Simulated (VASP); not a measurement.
# ScAu (P1) in VASP: single point with r2SCAN

Aim: the single point of ScAu with r2SCAN.

Program: VASP 6.6.1. These are calculated values, not measurements. Logs are shortened: lines on timing, memory, paths and dates and some standing lists are left out, and cuts for length are marked.

## Step 1: The cell of the first run

The typed cell holds 4 atoms: a = 4.622 Å, b = 3.326 Å, c = 4.677 Å, α = 89.09°, β = 89.26°, γ = 89.47°.

## Step 2: Single point, r2SCAN

The input, POSCAR:

```
ScAu
1.0
    3.2891180000      0.0214470000     -3.2468720000
    0.0293420000      3.3260700000      0.0078950000
    3.3283250000      0.0372360000      3.2860790000
Sc Au
2 2
Direct
    0.0059210000      0.4505400000      0.4724540000
    0.4661220000      0.5014130000      0.0296880000
    0.0090520000      0.9612510000      0.9533470000
    0.5374470000      0.9967930000      0.5292670000
```

The input, INCAR.step1:

```
ALGO = Normal
EDIFF = 1E-5
ENCUT = 550
GGA = PE
GGA_COMPAT = False
ISMEAR = 1
LASPH = True
LCHARG = False
LREAL = False
LWAVE = True
NBANDS = 30
NELM = 120
PREC = Accurate
SIGMA = 0.0276
```

The input, INCAR.step2:

```
ALGO = Normal
EDIFF = 1E-6
ENCUT = 550
GGA_COMPAT = False
ISIF = 2
ISMEAR = 1
ISTART = 1
LASPH = True
LCHARG = False
LMIXTAU = True
LREAL = False
LWAVE = False
METAGGA = R2SCAN
NBANDS = 30
NELM = 120
PREC = Accurate
SIGMA = 0.0276
```

The input, KPOINTS:

```
k-points
0
Gamma
  4 5 4
```

Potentials or basis: VASP PAW PBE potentials, release 64 (Sc_sv, Au).

Command:

```console
cat potpaw_PBE.64/Sc_sv/POTCAR potpaw_PBE.64/Au/POTCAR > POTCAR
cp INCAR.step1 INCAR
mpirun -np 1 vasp_std > vasp.out
cp INCAR.step2 INCAR
mpirun -np 1 vasp_std > vasp.out
```

OUTCAR:

```text
EDIFF = 1E-6
   ENCUT = 550
   ISIF = 2
   ISMEAR = 1
   ISTART = 1
   LASPH = True
   LREAL = False
   METAGGA = R2SCAN
   NELM = 120
   PREC = Accurate

 ion  position               nearest neighbor table
   1  0.006  0.451  0.472-   4 2.66   3 2.76   4 2.83   3 2.84   4 2.88   3 2.94   3 2.94   2 2.95
                             4 3.09   2 3.26   2 3.39
   2  0.466  0.501  0.030-   3 2.62   3 2.82   4 2.86   4 2.88   4 2.90   4 2.92   1 2.95   3 2.97
                             3 3.09   1 3.26   1 3.39
   3  0.009  0.961  0.953-   2 2.62   1 2.76   2 2.82   1 2.84   1 2.94   1 2.94   2 2.97   4 2.97
                             2 3.09   4 3.13   4 3.45
   4  0.537  0.997  0.529-   1 2.66   1 2.83   2 2.86   2 2.88   1 2.88   2 2.90   2 2.92   3 2.97
                             1 3.09   3 3.13   3 3.45

  LATTYP: Found a triclinic cell.
 ALAT       =     7.3167214940
 B/A-ratio  =     1.1031003212
 C/A-ratio  =     0.6316748775
 COS(alpha) =     0.0001566789
 COS(beta)  =     0.6276423628
 COS(gamma) =     0.7326919506

  Lattice vectors:

 A1 = (  -0.0098650000,   3.3102810000,  -6.5250560000)
 A2 = (  -3.2696410000,   6.6149040000,  -3.2702890000)
 A3 = (   3.2891180000,   0.0214470000,  -3.2468720000)

Analysis of symmetry for initial positions (statically):
=====================================================================
 Subroutine PRICEL returns:
 Original cell was already a primitive cell.

 Routine SETGRP: Setting up the symmetry group for a
 triclinic supercell.

 Subroutine GETGRP returns: Found  1 space group operations
 (whereof  1 operations were pure point group operations)
 out of a pool of  2 trial point group operations.

The static configuration has the point symmetry C_1 .

Analysis of symmetry for dynamics (positions and initial velocities):
=====================================================================
 Subroutine PRICEL returns:
 Original cell was already a primitive cell.

 Routine SETGRP: Setting up the symmetry group for a
 triclinic supercell.

 Subroutine GETGRP returns: Found  1 space group operations
 (whereof  1 operations were pure point group operations)
 out of a pool of  2 trial point group operations.

The dynamic configuration has the point symmetry C_1 .

 Subroutine INISYM returns: Found  1 space group operations
 (whereof  1 operations are pure point group operations),
 and found     1 'primitive' translations

----------------------------------------------------------------------------------------

                                     Primitive cell

  volume of cell :      71.8868

  direct lattice vectors                    reciprocal lattice vectors
     3.289118000  0.021447000 -3.246872000     0.152036725 -0.000975742 -0.153980261
     0.029342000  3.326070000  0.007895000    -0.002662200  0.300680300 -0.000710715
     3.328325000  0.037236000  3.286079000     0.150229135 -0.001686503  0.152172670

  length of vectors
     4.621789153  3.326208792  4.677333537     0.216393250  0.300692925  0.213841433

  position of ions in fractional coordinates (direct lattice)
     0.005921000  0.450540000  0.472454000
     0.466122000  0.501413000  0.029688000
     0.009052000  0.961251000  0.953347000
     0.537447000  0.996793000  0.529267000

  ion indices of the primitive-cell ions
   primitive index   ion index
                 1           1
                 2           2
                 3           3
                 4           4

----------------------------------------------------------------------------------------

 KPOINTS: k-points

Automatic generation of k-mesh.
 Grid dimensions read from file:
 generate k-points for:    4    5    4

 Generating k-lattice:

  Cartesian coordinates                     Fractional coordinates (reciprocal lattice)
     0.038009181 -0.000243936 -0.038495065     0.250000000 -0.000000000  0.000000000
    -0.000532440  0.060136060 -0.000142143     0.000000000  0.200000000  0.000000000
     0.037557284 -0.000421626  0.038043167     0.000000000  0.000000000  0.250000000

  Length of vectors
     0.054098312  0.060138585  0.053460358

  Shift w.r.t. Gamma in fractional coordinates (k-lattice)
     0.000000000  0.000000000  0.000000000

 Subroutine IBZKPT returns following result:
 ===========================================

 Found     42 irreducible k-points:

 Following reciprocal coordinates:
            Coordinates               Weight
  0.000000  0.000000  0.000000      1.000000
  0.250000  0.000000 -0.000000      2.000000
  0.500000  0.000000 -0.000000      1.000000
 -0.000000  0.200000  0.000000      2.000000
  0.250000  0.200000 -0.000000      2.000000
  0.500000  0.200000 -0.000000      2.000000
[... 16 lines left out ...]
 -0.250000  0.400000  0.250000      2.000000
  0.000000 -0.400000  0.250000      2.000000
 [... further k-points ...]
   k-points           NKPTS =     42   k-points in BZ     NKDIM =     42   number of bands    NBANDS=     30
   number of dos      NEDOS =    301   number of ions     NIONS =      4
   total plane-waves  NPLWV =  36288
   dimension x,y,z NGX =    36 NGY =   28 NGZ =   36
   dimension x,y,z NGXF=    72 NGYF=   56 NGZF=   72
   ions per type =               2   2
   NGX,Y,Z   is equivalent  to a cutoff of  12.95, 13.99, 12.80 a.u.
   NGXF,Y,Z  is equivalent  to a cutoff of  25.90, 27.99, 25.59 a.u.
 SYSTEM =  unknown system
   PREC   = accura    normal or accurate (medium, high low for compatibility)
   ISTART =      1    job   : 0-new  1-cont  2-samecut
   ICHARG =      0    charge: 1-file 2-atom 10-const
   ISPIN  =      1    spin polarized calculation?
   LNONCOLLINEAR =      F non collinear calculations
   LSORBIT =      F    spin-orbit coupling
   LASPH  =      T    aspherical Exc in radial PAW
   ENCUT  =  550.0 eV  40.42 Ry    6.36 a.u.   8.84  6.36  8.94*2*pi/ulx,y,z
   NELM   =    120;   NELMIN=  2; NELMDL=  0     # of ELM steps
   EDIFF  = 0.1E-05   stopping-criterion for ELM
   LREAL  =      F    real-space projection
   EDIFFG = 0.1E-04   stopping-criterion for IOM
   NSW    =      0    number of steps for IOM
   IBRION =     -1    ionic relax: 0-MD 1-quasi-New 2-CG
   NFREE  =      0    steps in history (QN), initial steepest desc. (CG)
   ISIF   =      2    stress and relaxation
   ISYM   =      2    0-nonsym 1-usesym 2-fastsym
   POTIM  = 0.5000    time-step for ionic-motion
   TEBEG  =    0.0;   TEEND  =   0.0 temperature during run
   PSTRESS=    0.0 pullay stress
   NELECT =      44.0000    total number of electrons
   NUPDOWN=      -1.0000    fix difference up-down
   EMIN   =  10.00;   EMAX   =-10.00  energy-range for DOS
   EFERMI =   0.00;   METHOD = LEGACY
   ISMEAR =     1;   SIGMA  =   0.03  broadening in eV -4-tet -1-fermi 0-gaus
   EFERMI_NEDOS =   21; number of points for ismear=-14 and -15
   IALGO  =     38    algorithm
   IMIX   =      4    mixing-type and parameters
     AMIX     =   0.40;   BMIX     =  1.00
     AMIX_MAG =   1.60;   BMIX_MAG =  1.00
  volume/ion in A,a.u.               =      17.97       121.28
  Fermi-wavevector in a.u.,A,eV,Ry     =   1.389982  2.626686 26.287153  1.932051
  Thomas-Fermi vector in A             =   2.513961
   LORBIT       =      0    0 simple, 1 ext, 2 COOP (PROOUT), +10 PAW based schemes
   METAGGA = R2SCAN    functional components
   LHFCALC =     F    Hartree Fock is set to
   AEXX    =    0.0000 exact exchange contribution
   IVDW    =     0    specifies the selected vdW correction
   LEPSILON=     F    determine dielectric tensor
   LRPA    =     F    only Hartree local field effects (RPA)
 non-spin polarized calculation
 Methfessel and Paxton  Order N= 1 SIGMA  =   0.03
  energy-cutoff  :      550.00
  volume of cell :       71.89
 maximum number of plane-waves:      2130
   NGX = 17   NGY = 13   NGZ = 17

 number of electron      44.0000003 magnetization

 Free energy of the ion-electron system (eV)
  ---------------------------------------------------
  ext. energy  EPLUGINS =         0.00000000
  ---------------------------------------------------
  free energy    TOTEN  =      -126.99562899 eV

  energy without entropy =     -126.99557242  energy(sigma->0) =     -126.99561013

 E-fermi :   7.9093     XC(G=0): -12.7317

 val. band max:        7.8665204996   @ k =   0.2500   0.4000   0.5000
 cond. band min:       7.9097713522   @ k =   0.2500  -0.2000   0.2500
 fundamental gap:      0.0432508526
 Fermi energy:         7.9093317970

 k-point     1 :       0.0000    0.0000    0.0000
  band No.  band energies     occupation
      1     -44.1122      2.00000
      2     -44.0563      2.00000
      3     -21.9480      2.00000
      4     -21.8298      2.00000
      5     -21.7015      2.00000
      6     -21.6815      2.00000
[... 22 lines left out ...]
     29      11.2243      0.00000
     30      11.4144      0.00000

 k-point     2 :       0.2500    0.0000   -0.0000
  band No.  band energies     occupation
      1     -44.1066      2.00000
      2     -44.0612      2.00000
      3     -21.9367      2.00000
      4     -21.8172      2.00000
      5     -21.7076      2.00000
      6     -21.6936      2.00000
[... 22 lines left out ...]
     29      10.9292      0.00000
     30      11.1920      0.00000

 k-point     3 :       0.5000    0.0000   -0.0000
  band No.  band energies     occupation
      1     -44.0993      2.00000
      2     -44.0677      2.00000
      3     -21.9226      2.00000
      4     -21.8000      2.00000
      5     -21.7337      2.00000
      6     -21.6964      2.00000
[... 22 lines left out ...]
     29      10.9084      0.00000
     30      11.1783      0.00000

 k-point     4 :      -0.0000    0.2000    0.0000
  band No.  band energies     occupation
      1     -44.1059      2.00000
      2     -44.0508      2.00000
      3     -21.9436      2.00000
      4     -21.8258      2.00000
      5     -21.7724      2.00000
      6     -21.7171      2.00000
[... 616 lines left out ...]
     29      11.0973      0.00000
     30      11.1453      0.00000

 k-point    23 :      -0.2500    0.4000    0.2500
  band No.  band energies     occupation
      1     -44.0880      2.00000
      2     -44.0500      2.00000
      3     -21.9031      2.00000
      4     -21.8684      2.00000
      5     -21.8358      2.00000
      6     -21.8227      2.00000
[... 22 lines left out ...]
     29      11.3419      0.00000
     30      12.1087      0.00000

 k-point    24 :       0.0000   -0.4000    0.2500
  band No.  band energies     occupation
      1     -44.0921      2.00000
      2     -44.0457      2.00000
      3     -21.9219      2.00000
      4     -21.8781      2.00000
      5     -21.8228      2.00000
      6     -21.7947      2.00000
[... 22 lines left out ...]
     29      11.2165      0.00000
     30      11.9200      0.00000

 [... further k-points ...]

------------------------ aborting loop because EDIFF is reached ----------------------------------------

  FORCE on cell =-STRESS in cart. coord.  units (eV):
  Direction    XX          YY          ZZ          XY          YZ          ZX
  --------------------------------------------------------------------------------------
  -------------------------------------------------------------------------------------
  Total        5.3122894      5.0702070      5.6171425     -0.6563097     -0.3612431     -0.5858078
  in kB      118.3976570    113.0022454    125.1920717    -14.6275034     -8.0512051    -13.0561918
  external PRESSURE =     118.8639914 kB  Pullay stress =       0.0000000 kB

 VOLUME and BASIS-vectors are now :
 -----------------------------------------------------------------------------
  energy-cutoff  :      550.00
  volume of cell :       71.89
      direct lattice vectors                 reciprocal lattice vectors
     3.289118000  0.021447000 -3.246872000     0.152036725 -0.000975742 -0.153980261
     0.029342000  3.326070000  0.007895000    -0.002662200  0.300680300 -0.000710715
     3.328325000  0.037236000  3.286079000     0.150229135 -0.001686503  0.152172670

 POSITION                                       TOTAL-FORCE (eV/Angst)
 -----------------------------------------------------------------------------------
      1.60518      1.51625      1.53685         0.243417      0.435397     -0.027283
      1.64665      1.67884     -1.41192         0.672451     -0.397587     -1.463419
      3.23103      3.23288      3.11097        -0.528334      0.195496      0.878516
      3.55855      3.34664      0.00206        -0.387534     -0.233306      0.612185
 -----------------------------------------------------------------------------------
    total drift:                               -0.001232      0.002477      0.001290

  FREE ENERGIE OF THE ION-ELECTRON SYSTEM (eV)
  ---------------------------------------------------
  free  energy   TOTEN  =      -126.9956289868 eV

  energy  without entropy=     -126.9955724155  energy(sigma->0) =     -126.99561013
```

It took 4.6 min on 1 thread of Intel Xeon (Emerald Rapids), shared host; peak memory 0.25 GiB.

Results:

- Free energy: -126.9956 eV
- Pressure: 11.9 GPa
- Largest force: 1.659 eV/Å
- Band gap on the k mesh: zero (bands 22 and 23 overlap by 1.88 eV)

Forces on the atoms (eV/Å):
```
Sc   0.243  0.435 -0.027
Sc   0.672 -0.398 -1.463
Au  -0.528  0.195  0.879
Au  -0.388 -0.233  0.612
```

Stress tensor (GPa, compression positive):
```
11.84 -1.46 -1.31
-1.46 11.30 -0.81
-1.31 -0.81 12.52
```

Levels at points of the mesh, in eV from the Fermi level:
| k point | band 19 | band 20 | band 21 | band 22 | band 23 | band 24 | band 25 | band 26 |
| --- | --- | --- | --- | --- | --- | --- | --- | --- |
| (0.00, 0.00, 0.00) | -3.97 | -2.35 | -0.33 | -0.24 | 0.85 | 1.15 | 1.70 | 2.82 |
| (0.50, 0.00, 0.00) | -4.87 | -4.81 | 0.05 | 0.44 | 0.74 | 1.06 | 1.36 | 1.66 |
| (0.00, 0.00, 0.50) | -4.85 | -4.78 | -0.08 | 0.43 | 0.71 | 1.05 | 1.12 | 1.70 |
| (0.50, 0.00, 0.50) | -3.96 | -3.69 | -2.98 | -2.65 | 0.23 | 0.40 | 1.10 | 1.23 |

Caveat: the k points lie up to 0.38 Å⁻¹ apart, too coarse for converged energies and pressures of a metal; the PAW data sets were made with another functional, which shifts forces and pressure a little; spin-orbit coupling is left out, which moves the levels of the heavy elements.

The gap in the log of VASP goes by the Fermi energy; the results here count the filled bands.